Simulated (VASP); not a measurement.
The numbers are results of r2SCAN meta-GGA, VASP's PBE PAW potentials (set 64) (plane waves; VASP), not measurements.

A VASP calculation is set up with these files.

### INCAR
```
! general
SYSTEM  = ScAl
PREC    = Accurate
ENCUT   = 400
LREAL   = F
LASPH   = T

! electronic loop
EDIFF   = 1E-6
NELM    = 100
ALGO    = Normal
LMAXMIX = 4
LMIXTAU = T

! smearing
ISMEAR  = 1
SIGMA   = 0.1

! functional
METAGGA = R2SCAN

! ions
IBRION  = 2
NSW     = 60
ISIF    = 3
EDIFFG  = -0.02

! output
LWAVE   = F
LCHARG  = F
```

**KPOINTS**
```
Automatic mesh
0
Gamma
10 10 3
0 0 0
```

**POSCAR**
```
ScAl
1
    3.1726335974    -0.0000000000     0.0000000000
   -1.5863167987     2.7475813122    -0.0000000000
   -0.0000000000    -0.0000000000     9.3387148607
Sc Al
2 2
Direct
  0.0000000000   0.0000000000   0.0000000000
  0.0000000000   0.0000000000   0.5000000000
  0.3333330000   0.6666670000   0.2500000000
  0.6666670000   0.3333330000   0.7500000000
```

POTCAR, in this order: Sc_sv Al (PBE.64 set). Program: vasp_std.

The run wrote:

**OUTCAR**
```
 ion  position               nearest neighbor table
   1  0.000  0.000  0.000-   3 2.97   4 2.97   4 2.97   3 2.97   4 2.97   3 2.97
   2  0.000  0.000  0.500-   3 2.97   4 2.97   4 2.97   3 2.97   4 2.97   3 2.97
   3  0.333  0.667  0.250-   1 2.97   2 2.97   1 2.97   2 2.97   1 2.97   2 2.97
   4  0.667  0.333  0.750-   1 2.97   2 2.97   1 2.97   2 2.97   1 2.97   2 2.97
  LATTYP: Found a hexagonal cell.
 ALAT       =     3.1726335974
 C/A-ratio  =     2.9435213913
 Subroutine PRICEL returns:
 Original cell was already a primitive cell.
 Subroutine GETGRP returns: Found 24 space group operations
The static configuration has the point symmetry D_3d.
 The point group associated with its full space group is D_6h.
The dynamic configuration has the point symmetry D_3d.
 Subroutine INISYM returns: Found 24 space group operations
 Subroutine IBZKPT returns following result:
 Found     28 irreducible k-points:

 Following reciprocal coordinates:
            Coordinates               Weight
  0.000000  0.000000  0.000000      1.000000
  0.100000  0.000000  0.000000      6.000000
  0.200000  0.000000  0.000000      6.000000
  0.300000  0.000000  0.000000      6.000000
  0.400000  0.000000  0.000000      6.000000
  0.500000  0.000000  0.000000      3.000000
  0.100000  0.100000  0.000000      6.000000
  0.200000  0.100000  0.000000     12.000000
  0.300000  0.100000  0.000000     12.000000
  0.400000  0.100000  0.000000     12.000000
  0.200000  0.200000  0.000000      6.000000
  0.300000  0.200000  0.000000     12.000000
  0.400000  0.200000  0.000000      6.000000
  0.300000  0.300000  0.000000      6.000000
  0.000000  0.000000  0.333333      2.000000
  0.100000  0.000000  0.333333     12.000000
  0.200000  0.000000  0.333333     12.000000
  0.300000  0.000000  0.333333     12.000000
  0.400000  0.000000  0.333333     12.000000
  0.500000  0.000000  0.333333      6.000000
...
```

File OSZICAR:
```
...
DAV:   2    -0.249549625062E+02   -0.29988E+03   -0.29577E+03  1376   0.601E+02
DAV:   3    -0.433511023094E+02   -0.18396E+02   -0.17420E+02  1696   0.139E+02
DAV:   4    -0.439264335084E+02   -0.57533E+00   -0.56219E+00  1622   0.207E+01
DAV:   5    -0.439383954143E+02   -0.11962E-01   -0.11801E-01  1670   0.280E+00    0.119E+01
DAV:   6    -0.392003803057E+02    0.47380E+01   -0.10288E+01  1342   0.423E+01    0.378E+00
DAV:   7    -0.372942433772E+02    0.19061E+01   -0.83955E-01  1486   0.867E+00    0.178E+00
DAV:   8    -0.371215181921E+02    0.17273E+00   -0.10809E+00  1248   0.971E+00    0.111E+00
DAV:   9    -0.369554813075E+02    0.16604E+00   -0.54546E-01  1212   0.762E+00    0.332E-01
DAV:  10    -0.369187047427E+02    0.36777E-01   -0.12432E-01  1372   0.383E+00    0.284E-01
DAV:  11    -0.369313106418E+02   -0.12606E-01   -0.41083E-02  1352   0.224E+00    0.299E-01
DAV:  12    -0.368814508110E+02    0.49860E-01   -0.23825E-02  1086   0.165E+00    0.173E-01
DAV:  13    -0.369197705351E+02   -0.38320E-01   -0.23391E-02  1076   0.154E+00    0.938E-02
DAV:  14    -0.369192055349E+02    0.56500E-03   -0.99369E-03  1416   0.111E+00    0.599E-02
DAV:  15    -0.369191061466E+02    0.99388E-04   -0.85002E-04  1424   0.332E-01    0.245E-02
DAV:  16    -0.369192847620E+02   -0.17862E-03   -0.29737E-04  1106   0.184E-01    0.658E-03
DAV:  17    -0.369192416178E+02    0.43144E-04   -0.63872E-05  1334   0.954E-02    0.606E-03
DAV:  18    -0.369192890818E+02   -0.47464E-04   -0.35847E-05  1126   0.606E-02    0.525E-03
DAV:  19    -0.369192789990E+02    0.10083E-04   -0.78604E-06  1074   0.301E-02    0.303E-03
DAV:  20    -0.369192825725E+02   -0.35735E-05   -0.60772E-06  1196   0.289E-02    0.101E-03
DAV:  21    -0.369192819912E+02    0.58135E-06   -0.23101E-06   842   0.141E-02
   1 F= -.36919282E+02 E0= -.36918943E+02  d E =-.369193E+02
       N       E                     dE             d eps       ncg     rms          rms(c)
DAV:   1    -0.372426371966E+02   -0.32335E+00   -0.92848E+00  1438   0.447E+01    0.396E+00
DAV:   2    -0.369462458726E+02    0.29639E+00   -0.16710E+00  1360   0.154E+01    0.920E-01
DAV:   3    -0.369339686905E+02    0.12277E-01   -0.59781E-02  1394   0.191E+00    0.476E-01
DAV:   4    -0.369321841898E+02    0.17845E-02   -0.22363E-02  1366   0.128E+00    0.222E-01
DAV:   5    -0.369282946009E+02    0.38896E-02   -0.13965E-02  1436   0.845E-01    0.872E-02
DAV:   6    -0.369330711049E+02   -0.47765E-02   -0.52447E-03  1144   0.488E-01    0.568E-02
DAV:   7    -0.369330296730E+02    0.41432E-04   -0.46030E-04  1436   0.239E-01    0.440E-02
DAV:   8    -0.369331239605E+02   -0.94287E-04   -0.86843E-05  1338   0.117E-01    0.350E-02
DAV:   9    -0.369331457875E+02   -0.21827E-04   -0.35061E-04  1398   0.178E-01    0.738E-03
DAV:  10    -0.369331568454E+02   -0.11058E-04   -0.15161E-05  1176   0.442E-02    0.854E-03
DAV:  11    -0.369331568610E+02   -0.15608E-07   -0.33235E-06   858   0.164E-02
   2 F= -.36933157E+02 E0= -.36932422E+02  d E =-.138749E-01
       N       E                     dE             d eps       ncg     rms          rms(c)
DAV:   1    -0.369476855103E+02   -0.14529E-01   -0.41195E-01  1454   0.943E+00    0.824E-01
DAV:   2    -0.369350187812E+02    0.12667E-01   -0.56030E-02  1328   0.293E+00    0.209E-01
DAV:   3    -0.369342781549E+02    0.74063E-03   -0.19741E-03  1520   0.466E-01    0.983E-02
DAV:   4    -0.369341507640E+02    0.12739E-03   -0.92841E-04  1368   0.263E-01    0.454E-02
DAV:   5    -0.369340166960E+02    0.13407E-03   -0.45914E-04  1130   0.182E-01    0.130E-02
DAV:   6    -0.369342225844E+02   -0.20589E-03   -0.22607E-04  1096   0.144E-01    0.916E-03
DAV:   7    -0.369342235319E+02   -0.94741E-06   -0.15014E-05  1392   0.452E-02    0.917E-03
DAV:   8    -0.369342229829E+02    0.54899E-06   -0.36029E-07   584   0.802E-03
   3 F= -.36934223E+02 E0= -.36933560E+02  d E =-.149410E-01
       N       E                     dE             d eps       ncg     rms          rms(c)
DAV:   1    -0.369447368639E+02   -0.10513E-01   -0.72355E-01  1212   0.155E+01    0.578E-01
DAV:   2    -0.369403100440E+02    0.44268E-02   -0.42724E-02  1454   0.308E+00    0.322E-01
DAV:   3    -0.369391600674E+02    0.11500E-02   -0.47051E-03  1544   0.101E+00    0.820E-02
DAV:   4    -0.369389600842E+02    0.19998E-03   -0.11568E-03  1218   0.307E-01    0.360E-02
DAV:   5    -0.369389999643E+02   -0.39880E-04   -0.65659E-04  1100   0.282E-01    0.130E-02
DAV:   6    -0.369389466983E+02    0.53266E-04   -0.10696E-04  1156   0.121E-01    0.457E-03
DAV:   7    -0.369389467025E+02   -0.41896E-08   -0.11364E-05  1396   0.353E-02    0.344E-03
DAV:   8    -0.369389459768E+02    0.72570E-06   -0.95500E-07   652   0.125E-02
   4 F= -.36938946E+02 E0= -.36938660E+02  d E =-.472299E-02
       N       E                     dE             d eps       ncg     rms          rms(c)
DAV:   1    -0.369972084345E+02   -0.58262E-01   -0.64705E+00  1188   0.466E+01    0.173E+00
DAV:   2    -0.369569907913E+02    0.40218E-01   -0.36989E-01  1476   0.923E+00    0.982E-01
DAV:   3    -0.369459836568E+02    0.11007E-01   -0.44371E-02  1568   0.314E+00    0.252E-01
DAV:   4    -0.369435450919E+02    0.24386E-02   -0.11589E-02  1188   0.958E-01    0.104E-01
DAV:   5    -0.369440989571E+02   -0.55387E-03   -0.57136E-03  1092   0.817E-01    0.405E-02
DAV:   6    -0.369436836318E+02    0.41533E-03   -0.83931E-04  1176   0.336E-01    0.175E-02
DAV:   7    -0.369436814531E+02    0.21786E-05   -0.17061E-04  1406   0.129E-01    0.898E-03
DAV:   8    -0.369436716266E+02    0.98266E-05   -0.16394E-05  1246   0.441E-02    0.833E-03
DAV:   9    -0.369436763138E+02   -0.46872E-05   -0.64003E-06   952   0.208E-02    0.183E-03
DAV:  10    -0.369436736907E+02    0.26230E-05   -0.10203E-05  1166   0.429E-02    0.855E-04
DAV:  11    -0.369436722671E+02    0.14236E-05   -0.30735E-07   556   0.846E-03    0.580E-04
DAV:  12    -0.369436722869E+02   -0.19791E-07   -0.55806E-08   552   0.535E-03
   5 F= -.36943672E+02 E0= -.36944266E+02  d E =-.944930E-02
       N       E                     dE             d eps       ncg     rms          rms(c)
DAV:   1    -0.369527908411E+02   -0.91186E-02   -0.95940E-01  1184   0.179E+01    0.668E-01
DAV:   2    -0.369468189239E+02    0.59719E-02   -0.56374E-02  1430   0.349E+00    0.388E-01
DAV:   3    -0.369449447974E+02    0.18741E-02   -0.70786E-03  1550   0.124E+00    0.983E-02
DAV:   4    -0.369447503812E+02    0.19442E-03   -0.16940E-03  1198   0.376E-01    0.407E-02
DAV:   5    -0.369447731674E+02   -0.22786E-04   -0.88520E-04  1108   0.328E-01    0.161E-02
DAV:   6    -0.369446978562E+02    0.75311E-04   -0.13000E-04  1202   0.130E-01    0.587E-03
DAV:   7    -0.369447034440E+02   -0.55878E-05   -0.14915E-05  1448   0.421E-02    0.404E-03
DAV:   8    -0.369446994444E+02    0.39996E-05   -0.21945E-06   700   0.205E-02    0.290E-03
DAV:   9    -0.369446977800E+02    0.16644E-05   -0.24058E-06   750   0.172E-02    0.154E-03
DAV:  10    -0.369446988549E+02   -0.10749E-05   -0.50693E-07   546   0.123E-02    0.304E-04
DAV:  11    -0.369446987924E+02    0.62513E-07   -0.60215E-08   542   0.500E-03
   6 F= -.36944699E+02 E0= -.36945458E+02  d E =-.104758E-01
       N       E                     dE             d eps       ncg     rms          rms(c)
DAV:   1    -0.369453741020E+02   -0.67525E-03   -0.62102E-02  1182   0.456E+00    0.170E-01
DAV:   2    -0.369450046254E+02    0.36948E-03   -0.36150E-03  1430   0.895E-01    0.982E-02
DAV:   3    -0.369448778092E+02    0.12682E-03   -0.45531E-04  1582   0.316E-01    0.248E-02
DAV:   4    -0.369448633912E+02    0.14418E-04   -0.11108E-04  1204   0.959E-02    0.104E-02
DAV:   5    -0.369448601724E+02    0.32188E-05   -0.57165E-05  1098   0.821E-02    0.411E-03
DAV:   6    -0.369448575547E+02    0.26177E-05   -0.81526E-06  1142   0.324E-02    0.151E-03
DAV:   7    -0.369448568381E+02    0.71660E-06   -0.93887E-07   648   0.113E-02
   7 F= -.36944857E+02 E0= -.36945630E+02  d E =-.106339E-01
```

File OUTCAR:
```
------------------------ aborting loop because EDIFF is reached ----------------------------------------
  FORCE on cell =-STRESS in cart. coord.  units (eV):
  Direction    XX          YY          ZZ          XY          YZ          ZX
  --------------------------------------------------------------------------------------
  Total       -0.0334207     -0.0334207     -0.0593704      0.0000000      0.0000000      0.0000000
  in kB       -0.6339382     -0.6339383     -1.1261653      0.0000000      0.0000000      0.0000000
  external PRESSURE =      -0.7980139 kB  Pullay stress =       0.0000000 kB
  volume of cell :       84.47
      direct lattice vectors                 reciprocal lattice vectors
     3.247234341  0.000000000  0.000000000     0.307954368  0.177797536 -0.000000000
    -1.623617170  2.812187453 -0.000000000     0.000000000  0.355595072 -0.000000000
     0.000000000  0.000000000  9.249554297    -0.000000000  0.000000000  0.108113317
 POSITION                                       TOTAL-FORCE (eV/Angst)
 -----------------------------------------------------------------------------------
     -1.62362      2.81219     -0.00000         0.000000      0.000000      0.000000
     -1.62362      2.81219      4.62478         0.000000      0.000000      0.000000
     -0.00000      1.87479      2.31239        -0.000000      0.000000     -0.000000
      1.62362      0.93739      6.93717         0.000000     -0.000000      0.000000
 -----------------------------------------------------------------------------------
    total drift:                               -0.000000      0.000000     -0.000000
  FREE ENERGIE OF THE ION-ELECTRON SYSTEM (eV)
  ---------------------------------------------------
  free  energy   TOTEN  =       -36.9448568381 eV

  energy  without entropy=      -36.9471774310  energy(sigma->0) =      -36.94563037

 reached required accuracy - stopping structural energy minimisation
```
(Selected blocks of OUTCAR.)

CONTCAR:
```
ScAl
   1.00000000000000
     3.2472343408834554    0.0000000000000000    0.0000000000000000
    -1.6236171704417277    2.8121874526170223   -0.0000000000000000
     0.0000000000000000    0.0000000000000000    9.2495542970985500
  Sc              Al
     2     2
Direct
     0.0000000000000000    1.0000000000000000    0.0000000000000000
     0.0000000000000000    1.0000000000000000    0.5000000000000000
     0.3333330000000032    0.6666669999999968    0.2500000000000000
     0.6666669999999968    0.3333330000000032    0.7500000000000000
```

**OUTCAR**
```
 val. band max:        4.9323020991   @ k =   0.5000   0.0000   0.3333

 cond. band min:       4.9505589687   @ k =   0.4000   0.0000   0.3333


 Fermi energy:         4.9472134506

 k-point     1 :       0.0000    0.0000    0.0000
  band No.  band energies     occupation
      1     -46.5244      2.00000
      2     -46.5244      2.00000
      3     -24.2412      2.00000
      4     -24.2309      2.00000
      5     -24.0045      2.00000
      6     -24.0045      2.00000
      7     -24.0043      2.00000
      8     -24.0042      2.00000
      9      -3.3859      2.00000
     10      -2.2991      2.00000
     11       0.1536      2.00000
     12       3.5634      2.00000
     13       4.0128      2.00000
     14       6.0258     -0.00000
     15       6.8294     -0.00000
     16       6.8295     -0.00000
     17       6.9063     -0.00000
     18       6.9063     -0.00000

 k-point     2 :       0.1000    0.0000    0.0000
  band No.  band energies     occupation
      1     -46.5202      2.00000
      2     -46.5199      2.00000
      3     -24.2357      2.00000
      4     -24.2257      2.00000
      5     -24.0373      2.00000
      6     -24.0369      2.00000
      7     -24.0119      2.00000
      8     -24.0117      2.00000
      9      -3.1765      2.00000
     10      -2.1301      2.00000
     11       0.3856      2.00000
     12       3.7646      2.00000
     13       4.0016      2.00000
     14       6.1330     -0.00000
     15       6.5384     -0.00000
     16       6.7097     -0.00000
     17       6.9837      0.00000
     18       7.0705      0.00000

 k-point     3 :       0.2000    0.0000    0.0000
  band No.  band energies     occupation
      1     -46.5091      2.00000
      2     -46.5089      2.00000
      3     -24.2210      2.00000
      4     -24.2120      2.00000
      5     -24.1224      2.00000
      6     -24.1217      2.00000
      7     -24.0313      2.00000
      8     -24.0311      2.00000
      9      -2.5584      2.00000
...
```

Energy and stress use the plane-wave basis of the starting cell.

The structure was generated: ScAl was put into the NiAs type type (P6_3/mmc), which need not be its known phase. This run relaxes it. Symmetry was kept, so distortions that lower it aren't found. The start is the result of an earlier pass, which had already taken the cell far from the usual NiAs shape: at c/a = 2.94 it keeps the space group and sites, but is rather a stack of close-packed-like layers of Sc and Al in turn. It is a metal: the band maximum and minimum printed are just the mesh's levels next to the Fermi energy, not the edges of a gap.
